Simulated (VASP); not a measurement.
All values below come from PBEsol GGA, VASP's PBE PAW potentials (set 64) (plane waves; VASP).

The input files of a VASP run:

File POSCAR:
```
Ag2O
1
    4.6095187409     0.0000000000     0.0000000000
    0.0000000000     4.6095187409     0.0000000000
    0.0000000000     0.0000000000     4.6095187409
Ag O
4 2
Direct
  0.7500000000   0.2500000000   0.7500000000
  0.2500000000   0.7500000000   0.7500000000
  0.7500000000   0.7500000000   0.2500000000
  0.2500000000   0.2500000000   0.2500000000
  0.0000000000   0.0000000000   0.0000000000
  0.5000000000   0.5000000000   0.5000000000
```

INCAR:
```
ALGO = Normal
EDIFF = 1E-7
ENCUT = 520
GGA = PS
ISIF = 2
ISMEAR = 1
LASPH = .TRUE.
LCHARG = .FALSE.
LMAXMIX = 4
LREAL = .FALSE.
LWAVE = .FALSE.
NELM = 100
PREC = Accurate
SIGMA = 0.1
SYSTEM = Ag2O
```

### KPOINTS
```
Automatic mesh
0
Gamma
7 7 7
0 0 0
```

POTCAR, in this order: Ag O (PBE.64 set). Program: vasp_std.

Output of the run:

**OUTCAR**
```
 ion  position               nearest neighbor table
   1  0.750  0.250  0.750-   5 2.00   6 2.00   4 3.26   2 3.26   3 3.26   3 3.26   4 3.26   2 3.26
                             3 3.26   3 3.26   2 3.26   4 3.26   4 3.26   2 3.26
   2  0.250  0.750  0.750-   5 2.00   6 2.00   4 3.26   1 3.26   3 3.26   3 3.26   4 3.26   1 3.26
                             4 3.26   4 3.26   1 3.26   3 3.26   3 3.26   1 3.26
   3  0.750  0.750  0.250-   5 2.00   6 2.00   4 3.26   1 3.26   2 3.26   1 3.26   2 3.26   1 3.26
                             4 3.26   1 3.26   2 3.26   4 3.26   2 3.26   4 3.26
   4  0.250  0.250  0.250-   5 2.00   6 2.00   3 3.26   1 3.26   2 3.26   1 3.26   2 3.26   2 3.26
                             3 3.26   2 3.26   1 3.26   3 3.26   1 3.26   3 3.26
   5  0.000  0.000  0.000-   1 2.00   2 2.00   3 2.00   4 2.00
   6  0.500  0.500  0.500-   1 2.00   2 2.00   3 2.00   4 2.00
  LATTYP: Found a simple cubic cell.
 ALAT       =     4.6095187409
 Subroutine PRICEL returns:
 Original cell was already a primitive cell.
 Subroutine GETGRP returns: Found 48 space group operations
The static configuration has the point symmetry T_d .
 The point group associated with its full space group is O_h .
The dynamic configuration has the point symmetry T_d .
 Subroutine INISYM returns: Found 48 space group operations
 Subroutine IBZKPT returns following result:
 Found     20 irreducible k-points:

 Following reciprocal coordinates:
            Coordinates               Weight
  0.000000  0.000000  0.000000      1.000000
  0.142857  0.000000  0.000000      6.000000
  0.285714  0.000000  0.000000      6.000000
  0.428571  0.000000  0.000000      6.000000
  0.142857  0.142857  0.000000     12.000000
  0.285714  0.142857  0.000000     24.000000
  0.428571  0.142857  0.000000     24.000000
  0.285714  0.285714  0.000000     12.000000
  0.428571  0.285714  0.000000     24.000000
  0.428571  0.428571  0.000000     12.000000
  0.142857  0.142857  0.142857      8.000000
  0.285714  0.142857  0.142857     24.000000
  0.428571  0.142857  0.142857     24.000000
  0.285714  0.285714  0.142857     24.000000
  0.428571  0.285714  0.142857     48.000000
...
```

File OSZICAR:
```
       N       E                     dE             d eps       ncg     rms          rms(c)
DAV:   1     0.397611498821E+03    0.39761E+03   -0.29410E+04  1320   0.166E+03
DAV:   2    -0.444741842890E+01   -0.40206E+03   -0.39049E+03  1460   0.371E+02
DAV:   3    -0.275574797204E+02   -0.23110E+02   -0.22897E+02  1477   0.887E+01
DAV:   4    -0.278368493412E+02   -0.27937E+00   -0.27902E+00  1427   0.104E+01
DAV:   5    -0.278398786353E+02   -0.30293E-02   -0.30268E-02  1505   0.100E+00    0.252E+01
DAV:   6    -0.240735180618E+02    0.37664E+01   -0.22622E+01  1598   0.379E+01    0.145E+01
DAV:   7    -0.238852978162E+02    0.18822E+00   -0.20309E+00  1381   0.119E+01    0.104E+01
DAV:   8    -0.239710862459E+02   -0.85788E-01   -0.13410E+00  1447   0.619E+00    0.393E+00
DAV:   9    -0.238547520191E+02    0.11633E+00   -0.32829E-01  1703   0.376E+00    0.114E+00
DAV:  10    -0.238511501971E+02    0.36018E-02   -0.58062E-02  1371   0.135E+00    0.168E-01
DAV:  11    -0.238512249335E+02   -0.74736E-04   -0.59658E-04  1488   0.158E-01    0.925E-02
DAV:  12    -0.238512370007E+02   -0.12067E-04   -0.51052E-05  1735   0.508E-02    0.581E-02
DAV:  13    -0.238512299039E+02    0.70968E-05   -0.40426E-05  1795   0.489E-02    0.389E-03
DAV:  14    -0.238512301533E+02   -0.24944E-06   -0.37417E-06  1340   0.118E-02    0.417E-03
DAV:  15    -0.238512300487E+02    0.10464E-06   -0.35171E-07  1185   0.332E-03    0.741E-04
DAV:  16    -0.238512300280E+02    0.20704E-07   -0.38696E-08   688   0.141E-03
   1 F= -.23851230E+02 E0= -.23851392E+02  d E =0.484922E-03
```

**OUTCAR**
```
------------------------ aborting loop because EDIFF is reached ----------------------------------------
  FORCE on cell =-STRESS in cart. coord.  units (eV):
  Direction    XX          YY          ZZ          XY          YZ          ZX
  --------------------------------------------------------------------------------------
  Total        3.8000801      3.8000801      3.8000801      0.0000000      0.0000000      0.0000000
  in kB       62.1636595     62.1636595     62.1636595      0.0000000      0.0000000      0.0000000
  external PRESSURE =      62.1636595 kB  Pullay stress =       0.0000000 kB
  volume of cell :       97.94
      direct lattice vectors                 reciprocal lattice vectors
     4.609518741  0.000000000  0.000000000     0.216942387  0.000000000  0.000000000
     0.000000000  4.609518741  0.000000000     0.000000000  0.216942387  0.000000000
     0.000000000  0.000000000  4.609518741     0.000000000  0.000000000  0.216942387
  FREE ENERGIE OF THE ION-ELECTRON SYSTEM (eV)
  ---------------------------------------------------
  free  energy   TOTEN  =       -23.8512300280 eV

  energy  without entropy=      -23.8517149497  energy(sigma->0) =      -23.85139167
```
(Selected blocks of OUTCAR.)

### OUTCAR
```
 val. band max:        5.4705301520   @ k =   0.0000   0.0000   0.0000

 cond. band min:       5.5846522714   @ k =   0.0000   0.0000   0.0000


 Fermi energy:         5.5095330960

 k-point     1 :       0.0000    0.0000    0.0000
  band No.  band energies     occupation
      1     -14.0942      2.00000
      2     -13.2280      2.00000
      3      -2.2203      2.00000
      4      -2.2203      2.00000
      5      -2.2203      2.00000
      6       0.2274      2.00000
      7       0.7000      2.00000
      8       0.7000      2.00000
      9       0.9314      2.00000
     10       0.9314      2.00000
     11       0.9314      2.00000
     12       1.1896      2.00000
     13       1.1896      2.00000
     14       1.1896      2.00000
     15       2.0006      2.00000
     16       2.0006      2.00000
     17       2.1896      2.00000
     18       2.1896      2.00000
     19       2.1896      2.00000
     20       2.4223      2.00000
     21       2.4223      2.00000
     22       2.4223      2.00000
     23       2.6441      2.00000
     24       2.6441      2.00000
     25       2.6441      2.00000
     26       5.4705      1.60777
     27       5.4705      1.60776
     28       5.4705      1.60776
     29       5.5847      0.04703
     30       7.0947     -0.00000
     31       7.0947     -0.00000
     32      13.0277      0.00000
     33      13.0277      0.00000

 k-point     2 :       0.1429    0.0000    0.0000
  band No.  band energies     occupation
      1     -14.0546      2.00000
      2     -13.2744      2.00000
      3      -2.1444      2.00000
      4      -2.1444      2.00000
      5      -2.1116      2.00000
      6       0.3133      2.00000
      7       0.4900      2.00000
      8       0.5002      2.00000
      9       0.5002      2.00000
     10       0.7597      2.00000
     11       0.9622      2.00000
     12       1.2027      2.00000
     13       1.3927      2.00000
     14       1.3927      2.00000
     15       2.0219      2.00000
...
```

The compound is Ag2O in the cuprite structure. This cell is one point of a volume scan, at 0.94 of the reference volume.
